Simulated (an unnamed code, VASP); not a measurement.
# In2O: VASP beside the unnamed code, part 2 of 2

One calculation is typed for both programs; each brings its own data sets and cutoff. How far apart do they land? The cell is generated by rule, not measured, and may not be a known phase. The cell is taken from a series of runs on this material, whose earlier steps may have relaxed, scaled, displaced or heated it; both programs get it as it stands.

VASP 6.6.1 and the unnamed code.

So far. Step 2 (unnamed code: single point, PBEsol): The run ends at a pressure of 0.04 GPa, with forces up to 0.097 eV/Å. Step 3 (VASP: single point, PBEsol): The run ends at a pressure of 0.21 GPa, with forces up to 0.092 eV/Å.

## 5. VASP: single point, PBEsol

Level of this step: PBEsol; plane waves and PAW (O, In_d); invented cell (VASP).

A single point gives forces, pressure and levels at one fixed geometry, so differences don't come from the geometry; what else differs is listed under the comparison.

INCAR

```
SYSTEM = In2O
PREC = Accurate
ENCUT = 600
EDIFF = 1E-06
NELM = 120
ISMEAR = 1
SIGMA = 0.2
LREAL = .FALSE.
ALGO = Normal
GGA = PS
NBANDS = 79
LORBIT = 11
LWAVE = .FALSE.
LCHARG = .FALSE.
ISIF = 2
LASPH = .TRUE.
GGA_COMPAT = .FALSE.
KPAR = 2
```

POSCAR

```
In2O
1.0
    5.0239327562      0.0000000000      0.0000000000
    0.0000000000      5.0239327562      0.0000000000
    0.0000000000      0.0000000000     10.0478655124
O In
4 8
Direct
    0.9887401872      0.0112598128      0.0000000000
    0.0112598128      0.9887401872      0.5000000000
    0.4887401872      0.5112598128      0.2500000000
    0.5112598128      0.4887401872      0.7500000000
    0.2508370652      0.2491629348      0.1250000000
    0.2491629348      0.2508370652      0.6250000000
    0.7508370652      0.7491629348      0.1250000000
    0.7491629348      0.7508370652      0.6250000000
    0.7500000000      0.2500000000      0.3750000000
    0.7500000000      0.2500000000      0.8750000000
    0.2500000000      0.7500000000      0.3750000000
    0.2500000000      0.7500000000      0.8750000000
```

KPOINTS

```
Automatic mesh
0
Gamma
8 8 4
0 0 0
```

Potentials, in the order of the species: O and In_d (PBE family, release 64).

The run is started by

```console
$ mpirun -np 2 vasp_std
```

Numbers of over 12 decimals in the logs are rounded to 6 here.

What it wrote:

```text
[banner, memory and clock lines left out]
running    2 mpi-ranks, on    1 nodes
[...]
[... a notice as in an earlier step ...]

 LDA part: xc-table for (Slater+PW92), standard interpolation
 POSCAR, INCAR and KPOINTS ok, starting setup
[...]
entering main loop
       N       E                     dE             d eps       ncg     rms          rms(c)
DAV:   1     0.174617487095E+04    0.17462E+04   -0.62416E+04 10062   0.242E+03
DAV:   2     0.323523928737E+03   -0.14227E+04   -0.13737E+04  9954   0.659E+02
DAV:   3    -0.879193736907E+01   -0.33232E+03   -0.31329E+03 10495   0.275E+02
DAV:   4    -0.565587395714E+02   -0.47767E+02   -0.46131E+02 12748   0.947E+01
[...]
DAV:  14    -0.484796795637E+02    0.87368E-05   -0.40746E-05 15007   0.548E-02    0.376E-02
DAV:  15    -0.484796779996E+02    0.15641E-05   -0.56964E-06  9524   0.198E-02    0.137E-02
DAV:  16    -0.484796775530E+02    0.44666E-06   -0.45208E-06  9297   0.132E-02
   1 F= -.48479678E+02 E0= -.48484204E+02  d E =0.135804E-01
```

OUTCAR, selected parts (step 5):

```text
  Total        0.4728525      0.4728525      0.4746349     -0.0328222      0.0000000      0.0000000
  in kB        2.9872726      2.9872726      2.9985329     -0.2073561      0.0000000      0.0000000
  external PRESSURE =       2.9910260 kB  Pullay stress =       0.0000000 kB

 POSITION                                       TOTAL-FORCE (eV/Angst)
 -----------------------------------------------------------------------------------
      4.96736      0.05657      0.00000        -0.107498      0.107498      0.003182
      0.05657      4.96736      5.02393         0.107498     -0.107498      0.003182
      2.45540      2.56853      2.51197        -0.107498      0.107498     -0.003182
      2.56853      2.45540      7.53590         0.107498     -0.107498     -0.003182
      1.26019      1.25178      1.25598         0.075678     -0.075678     -0.000000
      1.25178      1.26019      6.27992        -0.075678      0.075678     -0.000000
      3.77215      3.76374      1.25598         0.075678     -0.075678     -0.000000
      3.76374      3.77215      6.27992        -0.075678      0.075678     -0.000000
      3.76795      1.25598      3.76795        -0.000000      0.000000     -0.000000
      3.76795      1.25598      8.79188        -0.000000      0.000000     -0.000000
      1.25598      3.76795      3.76795        -0.000000      0.000000     -0.000000
      1.25598      3.76795      8.79188         0.000000      0.000000     -0.000000
 -----------------------------------------------------------------------------------
    total drift:                                0.000000      0.000000     -0.000000

  FREE ENERGIE OF THE ION-ELECTRON SYSTEM (eV)
  ---------------------------------------------------
  free  energy   TOTEN  =       -48.4796775530 eV

  energy  without entropy=      -48.4932579202  energy(sigma->0) =      -48.48420434

[... 2 parts as in an earlier step ...]

[... 1 further part left out ...]
[key lines of the parts left out:]
E-fermi :   6.2337
```

The run ends at a pressure of 0.30 GPa, with forces up to 0.15 eV/Å.

## 6. The unnamed code: single point, PBEsol

The same cell, functional, mesh and smearing now go to the unnamed code, which takes its cutoff from its data sets.

The cell is taken from a series of runs on this material, whose earlier steps may have relaxed, scaled, displaced or heated it; both programs get it as it stands.

input.yaml

```yaml
crystal:
  lattice:
    - [5.0239327562, 0.0, 0.0]
    - [0.0, 5.0239327562, 0.0]
    - [0.0, 0.0, 10.0478655124]
  atoms:
    - { symbol: O, position: [-0.0112598128, 0.0112598128, 0.0] }
    - { symbol: O, position: [0.0112598128, -0.0112598128, 0.5] }
    - { symbol: O, position: [0.4887401872, 0.5112598128, 0.25] }
    - { symbol: O, position: [0.5112598128, 0.4887401872, 0.75] }
    - { symbol: In, position: [0.2508370652, 0.2491629348, 0.125] }
    - { symbol: In, position: [0.2491629348, 0.2508370652, 0.625] }
    - { symbol: In, position: [0.7508370652, 0.7491629348, 0.125] }
    - { symbol: In, position: [0.7491629348, 0.7508370652, 0.625] }
    - { symbol: In, position: [0.75, 0.25, 0.375] }
    - { symbol: In, position: [0.75, 0.25, 0.875] }
    - { symbol: In, position: [0.25, 0.75, 0.375] }
    - { symbol: In, position: [0.25, 0.75, 0.875] }
kpoints:
  mp_grid: { grid: [8, 8, 4] }
hamiltonian:
  xc: pbesol
scf:
  occupations: { method: methfessel_paxton, width: 0.2 }
output:
  forces: true
  stress: true
  eigenvalues: true
```

The run is started by

```console
$ dft run input.yaml --threads 8 --pin off --max-ram 14336MiB --backend cpu --events-out ev --progress --plain --runs-dir out
```

What it wrote:

```text
[...]
Crystal: 12 atoms, lattice volume = 253.607 Å³
Basis set: ecut = 420 eV, 5013 PW (Γ), exchange–correlation on 72×72×144 points (8 copies of the dense FFT grid, shifted against one another)
Bands: 77, of which v1, the nominal top of the filled ones, is band 64 counted from 1 (63 counted from 0)
Symmetry: 8 space group operations
[...]
k-points: 63 of 256
[...]
k-point 0: bands = [... 60 lower, 7.0464, 8.7922, 8.8023, 9.5310, 9.6415, 10.2030, 10.2060, 10.3250, ... 9 higher]
  k-point 1: bands = [... 60 lower, 7.2709, 8.0489, 9.5808, 9.7060, 9.7154, 10.1162, 10.1221, 10.1498, ... 9 higher]
  k-point 2: bands = [... 60 lower, 7.5187, 7.5187, 9.7779, 9.7779, 9.9009, 9.9009, 10.0786, 10.0786, ... 9 higher]
  k-point 62: bands = [... 60 lower, 8.3779, 8.3779, 8.3892, 8.3892, 8.8149, 8.8149, 8.8532, 8.8532, ... 9 higher]
[key lines of the parts left out:]
SCF converged after 7 iterations
Free energy (F): -46440.193172 eV
Fermi energy:    8.859709 eV
P = ⅓ Tr σ = 0.1633 GPa (1.633 kbar)
```

The job ended after 5.7 s (8 threads of Intel Xeon Platinum 8488C (Sapphire Rapids), shared host; peak memory 1.7 GiB).

The run ends at a pressure of 0.16 GPa, with forces up to 0.16 eV/Å.

## 7. Comparison

Compared:

```csv
quantity,unnamed code,VASP,difference
pressure (GPa),0.16,0.30,-0.14
```

Forces on 7 of the 12 atoms, those with the largest forces and the largest differences (eV/Å; atoms numbered as in POSCAR):

```
atom        unnamed x, y, z           VASP x, y, z
  O1   -0.115, 0.115, 0.002   -0.107, 0.107, 0.003
  O2   0.115, -0.115, 0.002   0.107, -0.107, 0.003
  O3  -0.115, 0.115, -0.002  -0.107, 0.107, -0.003
  O4  0.115, -0.115, -0.002  0.107, -0.107, -0.003
 In5   0.075, -0.075, 0.000   0.076, -0.076, 0.000
 In6   -0.075, 0.075, 0.000   -0.076, 0.076, 0.000
 In7   0.075, -0.075, 0.000   0.076, -0.076, 0.000
```

The forces differ by 3.5 meV/Å r.m.s., which is 5.6 % of the r.m.s. force of 0.06 eV/Å (both taken over all components).

## 8. The unnamed code: single point, PBEsol

With cell and atoms fixed, the geometry can't cause a difference; cores, projectors, grids and the points listed under the comparison can.

The cell is taken from a series of runs on this material, whose earlier steps may have relaxed, scaled, displaced or heated it; both programs get it as it stands.

input.yaml

```yaml
crystal:
  lattice:
    - [5.0239327562, 0.0, 0.0]
    - [0.0, 5.0239327562, 0.0]
    - [0.0, 0.0, 10.0478655124]
  atoms:
    - { symbol: O, position: [-0.0197046724, 0.0197046724, 0.0] }
    - { symbol: O, position: [0.0197046724, -0.0197046724, 0.5] }
    - { symbol: O, position: [0.4802953276, 0.5197046724, 0.25] }
    - { symbol: O, position: [0.5197046724, 0.4802953276, 0.75] }
    - { symbol: In, position: [0.251464864, 0.248535136, 0.125] }
    - { symbol: In, position: [0.248535136, 0.251464864, 0.625] }
    - { symbol: In, position: [0.751464864, 0.748535136, 0.125] }
    - { symbol: In, position: [0.748535136, 0.751464864, 0.625] }
    - { symbol: In, position: [0.75, 0.25, 0.375] }
    - { symbol: In, position: [0.75, 0.25, 0.875] }
    - { symbol: In, position: [0.25, 0.75, 0.375] }
    - { symbol: In, position: [0.25, 0.75, 0.875] }
kpoints:
  mp_grid: { grid: [8, 8, 4] }
hamiltonian:
  xc: pbesol
scf:
  occupations: { method: methfessel_paxton, width: 0.2 }
output:
  forces: true
  stress: true
  eigenvalues: true
```

What it wrote:

```text
[...]
Crystal: 12 atoms, lattice volume = 253.607 Å³
Basis set: ecut = 420 eV, 5013 PW (Γ), exchange–correlation on 72×72×144 points (8 copies of the dense FFT grid, shifted against one another)
Bands: 77, of which v1, the nominal top of the filled ones, is band 64 counted from 1 (63 counted from 0)
Symmetry: 8 space group operations
[...]
k-points: 63 of 256
[...]
k-point 0: bands = [... 60 lower, 7.0595, 8.7694, 8.8075, 9.3721, 9.6354, 10.2115, 10.2265, 10.5164, ... 9 higher]
  k-point 1: bands = [... 60 lower, 7.2702, 8.0436, 9.4248, 9.6792, 9.7085, 10.1324, 10.1447, 10.3379, ... 9 higher]
  k-point 2: bands = [... 60 lower, 7.4903, 7.4903, 9.6880, 9.6880, 9.8878, 9.8878, 10.2147, 10.2147, ... 9 higher]
  k-point 62: bands = [... 60 lower, 8.3480, 8.3480, 8.3815, 8.3815, 8.8049, 8.8049, 8.9192, 8.9192, ... 9 higher]
[key lines of the parts left out:]
SCF converged after 7 iterations
Free energy (F): -46440.237369 eV
Fermi energy:    8.877412 eV
P = ⅓ Tr σ = 0.5262 GPa (5.262 kbar)
```

Wall time 5.8 s (8 threads of Intel Xeon Platinum 8488C (Sapphire Rapids), shared host); peak memory 1.7 GiB.

The run ends at a pressure of 0.53 GPa, with forces up to 0.17 eV/Å.

## 9. VASP: single point, PBEsol

The same cell, functional, mesh and smearing now go to VASP, with its own data sets and cutoff.

INCAR is that of step 5.

POSCAR

```
In2O
1.0
    5.0239327562      0.0000000000      0.0000000000
    0.0000000000      5.0239327562      0.0000000000
    0.0000000000      0.0000000000     10.0478655124
O In
4 8
Direct
    0.9802953276      0.0197046724      0.0000000000
    0.0197046724      0.9802953276      0.5000000000
    0.4802953276      0.5197046724      0.2500000000
    0.5197046724      0.4802953276      0.7500000000
    0.2514648640      0.2485351360      0.1250000000
    0.2485351360      0.2514648640      0.6250000000
    0.7514648640      0.7485351360      0.1250000000
    0.7485351360      0.7514648640      0.6250000000
    0.7500000000      0.2500000000      0.3750000000
    0.7500000000      0.2500000000      0.8750000000
    0.2500000000      0.7500000000      0.3750000000
    0.2500000000      0.7500000000      0.8750000000
```

KPOINTS is that of step 5.

The run is started by

```console
$ mpirun -np 2 vasp_std
```

What it wrote:

```text
[... set-up lines as in an earlier step ...]
 entering main loop
       N       E                     dE             d eps       ncg     rms          rms(c)
DAV:   1     0.174533279401E+04    0.17453E+04   -0.62343E+04 10082   0.242E+03
DAV:   2     0.322621329959E+03   -0.14227E+04   -0.13725E+04  9954   0.660E+02
DAV:   3    -0.100163384654E+02   -0.33264E+03   -0.31338E+03 10540   0.275E+02
DAV:   4    -0.565467853191E+02   -0.46530E+02   -0.45011E+02 12676   0.943E+01
[...]
DAV:  14    -0.485203768252E+02    0.93653E-05   -0.55508E-05 13350   0.575E-02    0.234E-02
DAV:  15    -0.485203744088E+02    0.24164E-05   -0.81131E-06 11004   0.185E-02    0.950E-03
DAV:  16    -0.485203741914E+02    0.21744E-06   -0.53322E-06 10178   0.927E-03
   1 F= -.48520374E+02 E0= -.48524058E+02  d E =0.110520E-01
```

OUTCAR, selected parts (step 9):

```text
  Total        1.0468755      1.0468755      1.0169442     -0.2574565      0.0000000      0.0000000
  in kB        6.6136954      6.6136954      6.4246025     -1.6264957      0.0000000      0.0000000
  external PRESSURE =       6.5506644 kB  Pullay stress =       0.0000000 kB

 POSITION                                       TOTAL-FORCE (eV/Angst)
 -----------------------------------------------------------------------------------
      4.92494      0.09899      0.00000        -0.103210      0.103210      0.053020
      0.09899      4.92494      5.02393         0.103210     -0.103210      0.053020
      2.41297      2.61096      2.51197        -0.103210      0.103210     -0.053020
      2.61096      2.41297      7.53590         0.103210     -0.103210     -0.053020
      1.26334      1.24862      1.25598         0.124940     -0.124940     -0.000000
      1.24862      1.26334      6.27992        -0.124940      0.124940     -0.000000
      3.77531      3.76059      1.25598         0.124940     -0.124940     -0.000000
      3.76059      3.77531      6.27992        -0.124940      0.124940      0.000000
      3.76795      1.25598      3.76795        -0.000000      0.000000      0.000000
      3.76795      1.25598      8.79188        -0.000000      0.000000      0.000000
      1.25598      3.76795      3.76795        -0.000000     -0.000000      0.000000
      1.25598      3.76795      8.79188        -0.000000     -0.000000      0.000000
 -----------------------------------------------------------------------------------
    total drift:                                0.000000     -0.000000     -0.000000

  FREE ENERGIE OF THE ION-ELECTRON SYSTEM (eV)
  ---------------------------------------------------
  free  energy   TOTEN  =       -48.5203741914 eV

  energy  without entropy=      -48.5314261621  energy(sigma->0) =      -48.52405818

[... 2 parts as in an earlier step ...]

[... 1 further part left out ...]
[key lines of the parts left out:]
E-fermi :   6.2517
```

The run ends at a pressure of 0.66 GPa, with forces up to 0.18 eV/Å.

## 10. Side by side

The two programs side by side:

| quantity | unnamed code | VASP | difference |
| --- | --- | --- | --- |
| pressure (GPa) | 0.53 | 0.66 | -0.13 |

Forces on 8 of the 12 atoms, those with the largest forces and the largest differences (eV/Å; atoms numbered as in POSCAR):

```csv
atom,"unnamed code x, y, z","VASP x, y, z"
O1,"-0.116, 0.116, 0.049","-0.103, 0.103, 0.053"
O2,"0.116, -0.116, 0.049","0.103, -0.103, 0.053"
O3,"-0.116, 0.116, -0.049","-0.103, 0.103, -0.053"
O4,"0.116, -0.116, -0.049","0.103, -0.103, -0.053"
In5,"0.123, -0.123, 0.000","0.125, -0.125, 0.000"
In6,"-0.123, 0.123, 0.000","-0.125, 0.125, 0.000"
In7,"0.123, -0.123, 0.000","0.125, -0.125, 0.000"
In8,"-0.123, 0.123, 0.000","-0.125, 0.125, 0.000"
```

The forces differ by 6.5 meV/Å r.m.s., which is 8.3 % of the r.m.s. force of 0.08 eV/Å (both taken over all components).

## 11. Summary of results

| Item | Value |
| --- | --- |
| r.m.s. force difference (single point, PBEsol) | 1.7 meV/Å |
| r.m.s. force difference (single point, PBEsol) | 3.5 meV/Å |
| r.m.s. force difference (single point, PBEsol) | 6.5 meV/Å |

The r.m.s. force difference is 6.5 meV/Å (single point, PBEsol), within the 12 meV/Å picked in this series as the mark of a large difference. How closely two codes agree says nothing of how well the functional describes the real material.

[Lines on the potential files, build, host, timing and source positions are cut from VASP's logs without a mark.]

[Logs are printed without paths, hosts, clocks, repeated set-up lines and the standing remarks that a program may print on its own settings, such as how far it seeks lower states.]

[Hosts, paths, dates, database ids (printed as entryN), source tags and the programs' standing remarks are cut or masked in the printed files.]
